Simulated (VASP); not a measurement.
These are PBEsol GGA, VASP's PBE PAW potentials (set 64) (plane waves; VASP) values and carry that method's errors. For the first row: Run with 400 eV cut-off, 7×7×4 Γ-centred mesh, tetrahedra with Blöchl corrections, potentials Sr_sv Zn As.

```json
[
 {"system": "SrZn2As2 (space group P-3m1)", "energy (eV/atom)": "-3.6980"},
 {"system": "Sr (fcc)", "energy (eV/atom)": "-1.8384"},
 {"system": "Zn (hcp)", "energy (eV/atom)": "-1.5812"},
 {"system": "As (a7)", "energy (eV/atom)": "-5.1080"}
]
```

The references are the elements' solids at the same level; no temperature or zero-point terms are added.

Task: What is the formation energy per atom of SrZn₂As₂?

Result: The references average (1×(-1.8384) + 2×(-1.5812) + 2×(-5.1080))/5 = -3.0434 eV, so the formation energy is -3.6980 − (-3.0434) = -0.655 eV/atom.
